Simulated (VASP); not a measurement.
# BaPb3 (Pm-3m) in VASP: notebook, part 2 of 2

VASP 6.6.1. The steps go on from the part before.

### Step 3. Single point, PBEsol (volume scaled by 1.020)

File INCAR:

```
ALGO     = Normal         # electronic algorithm
EDIFF    = 1E-7           # SCF threshold, eV
ENCUT    = 520            # plane-wave cutoff, eV
GGA      = PS             # functional
ISIF     = 2              # what is computed and relaxed
ISMEAR   = 0              # smearing method
LASPH    = T              # aspherical terms in the spheres
LCHARG   = T              # write CHGCAR
LELF     = T              # ELF
LREAL    = F              # projectors in reciprocal space
LVHAR    = T            
LWAVE    = F              # write WAVECAR
NBANDS   = 34             # bands
NELM     = 100            # most SCF steps
PREC     = Accurate       # precision mode
SIGMA    = 0.05           # smearing width, eV
```

File KPOINTS:

```
k-points
0
Gamma
  6 6 6
```

File POSCAR:

```
BaPb3
1.0
    5.0648392728      0.0000000000      0.0000000000
    0.0000000000      5.0648392728      0.0000000000
    0.0000000000      0.0000000000      5.0648392728
Ba Pb
1 3
Direct
    0.0000000000      0.0000000000      0.0000000000
    0.0000000000      0.5000000000      0.5000000000
    0.5000000000      0.5000000000      0.0000000000
    0.5000000000      0.0000000000      0.5000000000
```

Potentials or basis: VASP PAW PBE potentials, release 64 (Ba_sv, Pb_d).

Started as:

```bash
> cat potpaw_PBE.64/Ba_sv/POTCAR potpaw_PBE.64/Pb_d/POTCAR > POTCAR
> mpirun -np 1 vasp_std > vasp.out
```

OUTCAR:

```text
EDIFF = 1E-7
   ENCUT = 520
   GGA = PS
   ISIF = 2
   ISMEAR = 0
   LASPH = T
   LREAL = F
   NELM = 100
   PREC = Accurate

 ion  position               nearest neighbor table
   1  0.000  0.000  0.000-   2 3.58   3 3.58   4 3.58   2 3.58   4 3.58   2 3.58   3 3.58   2 3.58
                             3 3.58   4 3.58   4 3.58   3 3.58
   2  0.000  0.500  0.500-   1 3.58   3 3.58   4 3.58   1 3.58   3 3.58   1 3.58   4 3.58   1 3.58
                             3 3.58   4 3.58   3 3.58   4 3.58
   3  0.500  0.500  0.000-   1 3.58   2 3.58   4 3.58   2 3.58   4 3.58   1 3.58   4 3.58   4 3.58
                             1 3.58   2 3.58   2 3.58   1 3.58
   4  0.500  0.000  0.500-   1 3.58   2 3.58   3 3.58   1 3.58   3 3.58   2 3.58   3 3.58   3 3.58
                             1 3.58   2 3.58   1 3.58   2 3.58

  LATTYP: Found a simple cubic cell.
 ALAT       =     5.0648392728

  Lattice vectors:

 A1 = (   5.0648392728,   0.0000000000,   0.0000000000)
 A2 = (   0.0000000000,   5.0648392728,   0.0000000000)
 A3 = (   0.0000000000,   0.0000000000,   5.0648392728)

Analysis of symmetry for initial positions (statically):
=====================================================================
 Subroutine PRICEL returns:
 Original cell was already a primitive cell.

 Routine SETGRP: Setting up the symmetry group for a
 simple cubic supercell.

 Subroutine GETGRP returns: Found 48 space group operations
 (whereof 48 operations were pure point group operations)
 out of a pool of 48 trial point group operations.

The static configuration has the point symmetry O_h .

Analysis of symmetry for dynamics (positions and initial velocities):
=====================================================================
 Subroutine PRICEL returns:
 Original cell was already a primitive cell.

 Routine SETGRP: Setting up the symmetry group for a
 simple cubic supercell.

[... 120 lines left out ...]
   IALGO  =     38    algorithm
   IMIX   =      4    mixing-type and parameters
     AMIX     =   0.40;   BMIX     =  1.00
     AMIX_MAG =   1.60;   BMIX_MAG =  1.00
  volume/ion in A,a.u.               =      32.48       219.20
  Fermi-wavevector in a.u.,A,eV,Ry     =   1.206453  2.279865 19.803660  1.455528
  Thomas-Fermi vector in A             =   2.342119
   LORBIT       =      0    0 simple, 1 ext, 2 COOP (PROOUT), +10 PAW based schemes
   GGA     = PS    functional components
   LHFCALC =     F    Hartree Fock is set to
   AEXX    =    0.0000 exact exchange contribution
   IVDW    =     0    specifies the selected vdW correction
   LEPSILON=     F    determine dielectric tensor
   LRPA    =     F    only Hartree local field effects (RPA)
 non-spin polarized calculation
 Gauss-broadening in eV      SIGMA  =   0.05
  energy-cutoff  :      520.00
  volume of cell :      129.93
 maximum number of plane-waves:      3532
 NGX is ok and might be reduce to    40
   NGX = 19   NGY = 19   NGZ = 19

 number of electron      52.0000008 magnetization

 Free energy of the ion-electron system (eV)
  ---------------------------------------------------
  ext. energy  EPLUGINS =         0.00000000
  ---------------------------------------------------
  free energy    TOTEN  =       -15.70503646 eV

  energy without entropy =      -15.70463821  energy(sigma->0) =      -15.70483733

 E-fermi :   5.6687     XC(G=0): -10.0036

 val. band max:        5.6519182663   @ k =   0.5000   0.0000   0.0000
 cond. band min:       5.8675764139   @ k =   0.5000   0.1667   0.0000
 fundamental gap:      0.2156581476
 Fermi energy:         5.6686535636

 k-point     1 :       0.0000    0.0000    0.0000
  band No.  band energies     occupation
      1     -21.9066      2.00000
      2     -11.1372      2.00000
      3     -11.1372      2.00000
      4     -11.1372      2.00000
      5     -11.1151      2.00000
      6     -11.0216      2.00000
[... 729 lines left out ...]
     33      10.7484      0.00000
     34      10.7515      0.00000

------------------------ aborting loop because EDIFF is reached ----------------------------------------

  FORCE on cell =-STRESS in cart. coord.  units (eV):
  Direction    XX          YY          ZZ          XY          YZ          ZX
  --------------------------------------------------------------------------------------
  -------------------------------------------------------------------------------------
  Total       -0.4514788     -0.4514788     -0.4514788     -0.0000000     -0.0000000     -0.0000000
  in kB       -5.5673811     -5.5673811     -5.5673811     -0.0000000     -0.0000000     -0.0000000
  external PRESSURE =      -5.5673811 kB  Pullay stress =       0.0000000 kB

 VOLUME and BASIS-vectors are now :
 -----------------------------------------------------------------------------
  energy-cutoff  :      520.00
  volume of cell :      129.93
      direct lattice vectors                 reciprocal lattice vectors
     5.064839273  0.000000000  0.000000000     0.197439632  0.000000000  0.000000000
     0.000000000  5.064839273  0.000000000     0.000000000  0.197439632  0.000000000
     0.000000000  0.000000000  5.064839273     0.000000000  0.000000000  0.197439632

 POSITION                                       TOTAL-FORCE (eV/Angst)
 -----------------------------------------------------------------------------------
      0.00000      0.00000      0.00000         0.000000      0.000000      0.000000
      0.00000      2.53242      2.53242         0.000000      0.000000      0.000000
      2.53242      2.53242      0.00000         0.000000      0.000000      0.000000
      2.53242      0.00000      2.53242         0.000000      0.000000      0.000000
 -----------------------------------------------------------------------------------
    total drift:                               -0.000000     -0.000000     -0.000000

  FREE ENERGIE OF THE ION-ELECTRON SYSTEM (eV)
  ---------------------------------------------------
  free  energy   TOTEN  =       -15.7050364575 eV

  energy  without entropy=      -15.7046382101  energy(sigma->0) =      -15.70483733
```

OSZICAR:

```text
N       E                     dE             d eps       ncg     rms          rms(c)
DAV:   1     0.616778885516E+03    0.61678E+03   -0.24935E+04  1360   0.174E+03
DAV:   2     0.491577110119E+02   -0.56762E+03   -0.55122E+03  1366   0.459E+02
DAV:   3    -0.130678762021E+02   -0.62226E+02   -0.61251E+02  1742   0.189E+02
DAV:   4    -0.158962098396E+02   -0.28283E+01   -0.28188E+01  2022   0.400E+01
DAV:   5    -0.159966085303E+02   -0.10040E+00   -0.10035E+00  2100   0.578E+00    0.468E+00
DAV:   6    -0.157514239862E+02    0.24518E+00   -0.43553E-01  1788   0.641E+00    0.243E+00
DAV:   7    -0.157064499329E+02    0.44974E-01   -0.24403E-01  1806   0.359E+00    0.577E-01
DAV:   8    -0.157050045558E+02    0.14454E-02   -0.28571E-02  1790   0.168E+00    0.148E-01
DAV:   9    -0.157050585312E+02   -0.53975E-04   -0.20959E-03  2048   0.396E-01    0.373E-02
DAV:  10    -0.157050375025E+02    0.21029E-04   -0.18806E-04  1950   0.122E-01    0.168E-02
DAV:  11    -0.157050366855E+02    0.81699E-06   -0.13813E-05  1632   0.285E-02    0.339E-03
DAV:  12    -0.157050364913E+02    0.19421E-06   -0.14418E-06  1854   0.775E-03    0.698E-04
DAV:  13    -0.157050364575E+02    0.33706E-07   -0.16057E-07  1098   0.267E-03
   1 F= -.15705036E+02 E0= -.15704837E+02  d E =-.398247E-03
```

Run time: 54 s. Hardware: 1 thread of AMD EPYC 7R13 (Zen 3), shared host; peak memory 0.24 GiB.

Results:

```
Free energy            : -15.7050 eV
Pressure               : -0.6 GPa
Band gap on the k mesh : zero (band 26 reaches 7.50 eV, above the bottom of band 27 at 5.32 eV)
```

Levels at points of the mesh, in eV from the Fermi level:
```
           k point  band 23  band 24  band 25  band 26  band 27  band 28  band 29  band 30
(0.00, 0.00, 0.00)    -1.83    -1.83    -1.83     1.83     1.83     1.83     2.42     2.42
(0.50, 0.00, 0.00)    -1.79    -1.79    -0.98    -0.02     0.66     0.66     1.08     3.07
(0.50, 0.50, 0.00)    -3.19    -0.96    -0.62    -0.62     0.54     0.83     0.83     3.05
(0.50, 0.50, 0.50)    -3.77    -1.89    -1.89    -1.89     3.41     4.29     4.29     4.45
```

Caveat: the PAW data sets were made with another functional, which shifts forces and pressure a little; spin-orbit coupling is left out, which moves the levels of the heavy elements.
